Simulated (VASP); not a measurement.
A convergence study with VASP on Zn (hcp): a few settings are varied, all else stays as given below, so the limit is that of these other settings. The cell's lengths are 1 % over those of the tabulated start and one atom is moved, so it is off equilibrium.

```
CELL_PARAMETERS angstrom
      1.34330    -2.32666     0.00000
      1.34330     2.32666     0.00000
      0.00000     0.00000     4.99950
ATOMIC_POSITIONS crystal
  Zn 0.33333 0.66667 0.25000
  Zn 0.68922 0.35589 0.75000
```

Level of theory: PBE GGA, VASP's PBE PAW potentials (set 64) (plane waves; VASP 6.6.1). The last row used: 550 eV cut-off, 13×13×6 Γ-centred mesh, first-order Methfessel-Paxton smearing of 0.10 eV, potentials Zn.

```tsv
setting	E (eV/atom)	pressure (GPa)	electronic steps
ALGO = Normal, EDIFF = 1E-2	-1.1137	10.90	7
ALGO = Normal, EDIFF = 1E-3	-1.1118	-1.75	9
ALGO = Normal, EDIFF = 1E-4	-1.1118	-0.97	9
ALGO = Normal, EDIFF = 1E-5	-1.1118	-1.96	10
ALGO = Normal, EDIFF = 1E-6	-1.1118	-1.99	11
ALGO = Normal, EDIFF = 1E-7	-1.1118	-2.00	13
ALGO = Normal, EDIFF = 1E-8	-1.1118	-2.00	13
ALGO = Normal, EDIFF = 1E-9	-1.1118	-2.00	16
ALGO = Fast, EDIFF = 1E-2	-1.1140	4.30	7
ALGO = Fast, EDIFF = 1E-3	-1.1118	-7.54	9
ALGO = Fast, EDIFF = 1E-4	-1.1118	-1.86	10
ALGO = Fast, EDIFF = 1E-5	-1.1118	-2.30	11
ALGO = Fast, EDIFF = 1E-6	-1.1118	-1.85	12
ALGO = Fast, EDIFF = 1E-7	-1.1118	-2.04	13
ALGO = Fast, EDIFF = 1E-8	-1.1118	-2.00	16
ALGO = Fast, EDIFF = 1E-9	-1.1118	-2.00	16
ALGO = All, EDIFF = 1E-2	-1.1117	-2.10	9
ALGO = All, EDIFF = 1E-3	-1.1118	-2.08	10
ALGO = All, EDIFF = 1E-4	-1.1118	-2.03	11
ALGO = All, EDIFF = 1E-5	-1.1118	-1.99	12
ALGO = All, EDIFF = 1E-6	-1.1118	-1.99	13
ALGO = All, EDIFF = 1E-7	-1.1118	-2.00	14
ALGO = All, EDIFF = 1E-8	-1.1118	-2.00	14
ALGO = All, EDIFF = 1E-9	-1.1118	-2.00	18
```

Left out are rungs that failed or repeat a setting and relaxations that didn't move; long series are thinned to 24 rows.

The compound is Zn in the hcp structure. The cell was not relaxed at this level, it is distorted from the ideal structure.
